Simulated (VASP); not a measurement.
# Au2S (Fm-3m) in VASP: single point with PBEsol

Aim: the single point of Au2S with PBEsol.

Program: VASP 6.6.1. These are calculated values, not measurements. Logs are shortened: lines on timing, memory, paths and dates and some standing lists are left out, and cuts for length are marked.

### Step 1. The cell of the first run

Symmetry: Fm-3m, No. 225, cubic system. Conventional cell: a = 6.670 Å, b = 6.670 Å, c = 6.670 Å, α = 90.00°, β = 90.00°, γ = 90.00°. S (site symmetry m-3m) has 8 Au at 2.89 Å within 3.8 Å. Within 3.8 Å of Au (site symmetry -43m) lie 4 S at 2.89 Å and 6 Au at 3.33 Å.

### Step 2. Single point, PBEsol

Input file INCAR:

```
PREC = Accurate
ENCUT = 520
EDIFF = 1E-6
ISMEAR = 0
SIGMA = 0.05
LREAL = F
LASPH = T
NELM = 80
ALGO = Normal
ISIF = 2
LWAVE = F
LCHARG = F
GGA = PS
NBANDS = 21
```

Input file KPOINTS:

```
regular mesh
0
Gamma
  4 4 4
```

Input file POSCAR:

```
Au2S
1.0
    0.0000000000      3.3347751548      3.3347751548
    3.3347751548      0.0000000000      3.3347751548
    3.3347751548      3.3347751548      0.0000000000
S Au
1 2
Direct
    0.0000000000      0.0000000000      0.0000000000
    0.2500000000      0.2500000000      0.2500000000
    0.7500000000      0.7500000000      0.7500000000
```

Potentials or basis: VASP PAW PBE potentials, release 64 (S, Au).

On the command line:

```
$ cat potpaw_PBE.64/S/POTCAR potpaw_PBE.64/Au/POTCAR > POTCAR
$ mpirun -np 1 vasp_std > vasp.out
```

OUTCAR:

```text
PREC = Accurate
   ENCUT = 520
   EDIFF = 1E-6
   ISMEAR = 0
   LREAL = F
   LASPH = T
   NELM = 80
   ISIF = 2
   GGA = PS

 ion  position               nearest neighbor table
   1  0.000  0.000  0.000-   3 2.89   2 2.89   3 2.89   2 2.89   3 2.89   3 2.89   2 2.89   2 2.89

   2  0.250  0.250  0.250-   1 2.89   1 2.89   1 2.89   1 2.89   3 3.33   3 3.33   3 3.33   3 3.33
                             3 3.33   3 3.33
   3  0.750  0.750  0.750-   1 2.89   1 2.89   1 2.89   1 2.89   2 3.33   2 3.33   2 3.33   2 3.33
                             2 3.33   2 3.33

  LATTYP: Found a face centered cubic cell.
 ALAT       =     6.6695503096

  Lattice vectors:

 A1 = (   0.0000000000,   3.3347751548,   3.3347751548)
 A2 = (   3.3347751548,   0.0000000000,   3.3347751548)
 A3 = (   3.3347751548,   3.3347751548,   0.0000000000)

Analysis of symmetry for initial positions (statically):
=====================================================================
 Subroutine PRICEL returns:
 Original cell was already a primitive cell.

 Routine SETGRP: Setting up the symmetry group for a
 face centered cubic supercell.

 Subroutine GETGRP returns: Found 48 space group operations
 (whereof 48 operations were pure point group operations)
 out of a pool of 48 trial point group operations.

The static configuration has the point symmetry O_h .

Analysis of symmetry for dynamics (positions and initial velocities):
=====================================================================
 Subroutine PRICEL returns:
 Original cell was already a primitive cell.

 Routine SETGRP: Setting up the symmetry group for a
 face centered cubic supercell.

 Subroutine GETGRP returns: Found 48 space group operations
 (whereof 48 operations were pure point group operations)
 out of a pool of 48 trial point group operations.

The dynamic configuration has the point symmetry O_h .

 Subroutine INISYM returns: Found 48 space group operations
 (whereof 48 operations are pure point group operations),
 and found     1 'primitive' translations

----------------------------------------------------------------------------------------

                                     Primitive cell

  volume of cell :      74.1702

  direct lattice vectors                    reciprocal lattice vectors
     0.000000000  3.334775155  3.334775155    -0.149935146  0.149935146  0.149935146
     3.334775155  0.000000000  3.334775155     0.149935146 -0.149935146  0.149935146
     3.334775155  3.334775155  0.000000000     0.149935146  0.149935146 -0.149935146

  length of vectors
     4.716084251  4.716084251  4.716084251     0.259695291  0.259695291  0.259695291

  position of ions in fractional coordinates (direct lattice)
     0.000000000  0.000000000  0.000000000
     0.250000000  0.250000000  0.250000000
     0.750000000  0.750000000  0.750000000

  ion indices of the primitive-cell ions
   primitive index   ion index
                 1           1
                 2           2
                 3           3

----------------------------------------------------------------------------------------

 KPOINTS: regular mesh

Automatic generation of k-mesh.
 Grid dimensions read from file:
 generate k-points for:    4    4    4

 Generating k-lattice:

  Cartesian coordinates                     Fractional coordinates (reciprocal lattice)
    -0.037483787  0.037483787  0.037483787     0.250000000  0.000000000  0.000000000
     0.037483787 -0.037483787  0.037483787     0.000000000  0.250000000  0.000000000
     0.037483787  0.037483787 -0.037483787     0.000000000  0.000000000  0.250000000

  Length of vectors
     0.064923823  0.064923823  0.064923823

  Shift w.r.t. Gamma in fractional coordinates (k-lattice)
     0.000000000  0.000000000  0.000000000

 Subroutine IBZKPT returns following result:
 ===========================================

 Found      8 irreducible k-points:

 Following reciprocal coordinates:
            Coordinates               Weight
  0.000000  0.000000  0.000000      1.000000
  0.250000  0.000000  0.000000      8.000000
  0.500000  0.000000  0.000000      4.000000
  0.250000  0.250000  0.000000      6.000000
  0.500000  0.250000  0.000000     24.000000
 -0.250000  0.250000  0.000000     12.000000
  0.500000  0.500000  0.000000      3.000000
 -0.250000  0.500000  0.250000      6.000000
   k-points           NKPTS =      8   k-points in BZ     NKDIM =      8   number of bands    NBANDS=     21
   number of dos      NEDOS =    301   number of ions     NIONS =      3
   total plane-waves  NPLWV =  46656
   dimension x,y,z NGX =    36 NGY =   36 NGZ =   36
   dimension x,y,z NGXF=    72 NGYF=   72 NGZF=   72
   ions per type =               1   2
   NGX,Y,Z   is equivalent  to a cutoff of  12.69, 12.69, 12.69 a.u.
   NGXF,Y,Z  is equivalent  to a cutoff of  25.38, 25.38, 25.38 a.u.
 SYSTEM =  unknown system
   PREC   = accura    normal or accurate (medium, high low for compatibility)
   ISTART =      0    job   : 0-new  1-cont  2-samecut
   ICHARG =      2    charge: 1-file 2-atom 10-const
   ISPIN  =      1    spin polarized calculation?
   LNONCOLLINEAR =      F non collinear calculations
   LSORBIT =      F    spin-orbit coupling
   LASPH  =      T    aspherical Exc in radial PAW
   ENCUT  =  520.0 eV  38.22 Ry    6.18 a.u.   8.77  8.77  8.77*2*pi/ulx,y,z
   NELM   =     80;   NELMIN=  2; NELMDL= -5     # of ELM steps
   EDIFF  = 0.1E-05   stopping-criterion for ELM
   LREAL  =      F    real-space projection
   EDIFFG = 0.1E-04   stopping-criterion for IOM
   NSW    =      0    number of steps for IOM
   IBRION =     -1    ionic relax: 0-MD 1-quasi-New 2-CG
   NFREE  =      0    steps in history (QN), initial steepest desc. (CG)
   ISIF   =      2    stress and relaxation
   ISYM   =      2    0-nonsym 1-usesym 2-fastsym
   POTIM  = 0.5000    time-step for ionic-motion
   TEBEG  =    0.0;   TEEND  =   0.0 temperature during run
   PSTRESS=    0.0 pullay stress
   NELECT =      28.0000    total number of electrons
   NUPDOWN=      -1.0000    fix difference up-down
   EMIN   =  10.00;   EMAX   =-10.00  energy-range for DOS
   EFERMI =   0.00;   METHOD = LEGACY
   ISMEAR =     0;   SIGMA  =   0.05  broadening in eV -4-tet -1-fermi 0-gaus
   EFERMI_NEDOS =   21; number of points for ismear=-14 and -15
   IALGO  =     38    algorithm
   IMIX   =      4    mixing-type and parameters
     AMIX     =   0.40;   BMIX     =  1.00
     AMIX_MAG =   1.60;   BMIX_MAG =  1.00
  volume/ion in A,a.u.               =      24.72       166.84
  Fermi-wavevector in a.u.,A,eV,Ry     =   1.183180  2.235887 19.047010  1.399916
  Thomas-Fermi vector in A             =   2.319420
   LORBIT       =      0    0 simple, 1 ext, 2 COOP (PROOUT), +10 PAW based schemes
   GGA     = PS    functional components
   LHFCALC =     F    Hartree Fock is set to
   AEXX    =    0.0000 exact exchange contribution
   IVDW    =     0    specifies the selected vdW correction
   LEPSILON=     F    determine dielectric tensor
   LRPA    =     F    only Hartree local field effects (RPA)
 non-spin polarized calculation
 Gauss-broadening in eV      SIGMA  =   0.05
  energy-cutoff  :      520.00
  volume of cell :       74.17
 maximum number of plane-waves:      2012
   NGX = 17   NGY = 17   NGZ = 17

 number of electron      27.9999998 magnetization

 Free energy of the ion-electron system (eV)
  ---------------------------------------------------
  ext. energy  EPLUGINS =         0.00000000
  ---------------------------------------------------
  free energy    TOTEN  =        -9.89371877 eV

  energy without entropy =       -9.88683102  energy(sigma->0) =       -9.89027489

 E-fermi :   3.6012     XC(G=0): -10.0649

 val. band max:        3.5137516033   @ k =   0.5000   0.0000   0.0000
 cond. band min:       3.6121258267   @ k =   0.2500   0.0000   0.0000
 fundamental gap:      0.0983742234
 Fermi energy:         3.6011724577

 k-point     1 :       0.0000    0.0000    0.0000
  band No.  band energies     occupation
      1      -9.0569      2.00000
      2      -0.9573      2.00000
      3      -0.9573      2.00000
      4      -0.9573      2.00000
      5       0.0130      2.00000
      6       0.0130      2.00000
[... 13 lines left out ...]
     20      13.7120      0.00000
     21      13.7120      0.00000

 k-point     2 :       0.2500    0.0000    0.0000
  band No.  band energies     occupation
      1      -8.9224      2.00000
      2      -1.2251      2.00000
      3      -0.7888      2.00000
      4      -0.7888      2.00000
      5       0.2642      2.00000
      6       0.2642      2.00000
[... 13 lines left out ...]
     20      12.4777      0.00000
     21      12.4777      0.00000

 k-point     3 :       0.5000    0.0000    0.0000
  band No.  band energies     occupation
      1      -8.7821      2.00000
      2      -1.2422      2.00000
      3      -0.5641      2.00000
      4      -0.5641      2.00000
      5       0.8229      2.00000
      6       0.8229      2.00000
[... 13 lines left out ...]
     20      12.9969      0.00000
     21      13.5284      0.00000

 k-point     4 :       0.2500    0.2500    0.0000
  band No.  band energies     occupation
      1      -8.8789      2.00000
      2      -1.5494      2.00000
      3      -0.5691      2.00000
      4      -0.5691      2.00000
      5       0.1144      2.00000
      6       0.4253      2.00000
[... 13 lines left out ...]
     20      13.4055      0.00000
     21      13.8449      0.00000

 k-point     5 :       0.5000    0.2500    0.0000
  band No.  band energies     occupation
      1      -8.7409      2.00000
      2      -1.4525      2.00000
      3      -0.5966      2.00000
      4      -0.3562      2.00000
      5       0.4073      2.00000
      6       0.5421      2.00000
[... 13 lines left out ...]
     20      13.5869      0.00000
     21      13.6035      0.00000

 k-point     6 :      -0.2500    0.2500    0.0000
  band No.  band energies     occupation
      1      -8.7861      2.00000
      2      -1.2068      2.00000
      3      -0.7309      2.00000
      4      -0.6203      2.00000
      5       0.4588      2.00000
      6       0.7392      2.00000
[... 13 lines left out ...]
     20      11.3931      0.00000
     21      13.5950      0.00000

 k-point     7 :       0.5000    0.5000    0.0000
  band No.  band energies     occupation
      1      -8.6967      2.00000
      2      -1.8678      2.00000
      3      -0.0974      2.00000
      4      -0.0974      2.00000
      5       0.1820      2.00000
      6       0.2198      2.00000
[... 13 lines left out ...]
     20      13.3782      0.00000
     21      13.5771      0.00000

 k-point     8 :      -0.2500    0.5000    0.2500
  band No.  band energies     occupation
      1      -8.6963      2.00000
      2      -1.1349      2.00000
      3      -1.1349      2.00000
      4      -0.1877      2.00000
      5       0.4765      2.00000
      6       0.4765      2.00000
[... 13 lines left out ...]
     20      12.0039      0.00000
     21      14.0516      0.00000

------------------------ aborting loop because EDIFF is reached ----------------------------------------

  FORCE on cell =-STRESS in cart. coord.  units (eV):
  Direction    XX          YY          ZZ          XY          YZ          ZX
  --------------------------------------------------------------------------------------
  -------------------------------------------------------------------------------------
  Total       -6.6019970     -6.6019970     -6.6019970     -0.0000000     -0.0000000      0.0000000
  in kB     -142.6120554   -142.6120554   -142.6120554     -0.0000000     -0.0000000      0.0000000
  external PRESSURE =    -142.6120554 kB  Pullay stress =       0.0000000 kB

 VOLUME and BASIS-vectors are now :
 -----------------------------------------------------------------------------
  energy-cutoff  :      520.00
  volume of cell :       74.17
      direct lattice vectors                 reciprocal lattice vectors
     0.000000000  3.334775155  3.334775155    -0.149935146  0.149935146  0.149935146
     3.334775155  0.000000000  3.334775155     0.149935146 -0.149935146  0.149935146
     3.334775155  3.334775155  0.000000000     0.149935146  0.149935146 -0.149935146

 POSITION                                       TOTAL-FORCE (eV/Angst)
 -----------------------------------------------------------------------------------
      0.00000      0.00000      0.00000        -0.000000      0.000000     -0.000000
      1.66739      1.66739      1.66739        -0.000000     -0.000000     -0.000000
      5.00216      5.00216      5.00216         0.000000      0.000000      0.000000
 -----------------------------------------------------------------------------------
    total drift:                                0.000000      0.000000      0.000000

  FREE ENERGIE OF THE ION-ELECTRON SYSTEM (eV)
  ---------------------------------------------------
  free  energy   TOTEN  =        -9.8937187694 eV

  energy  without entropy=       -9.8868310175  energy(sigma->0) =       -9.89027489
```

Wall time 10 s (1 thread of AMD EPYC 9R45 (Zen 5), shared host); peak memory 0.17 GiB.

Results:

* Free energy: -9.8937 eV
* Pressure: -14.3 GPa
* Band gap on the k mesh: zero (bands 14 and 15 overlap by 0.27 eV)

Caveat: the k points lie up to 0.41 Å⁻¹ apart; the PAW data sets were made with another functional, which shifts forces and pressure a little; spin-orbit coupling is left out, which moves the levels of the heavy elements.
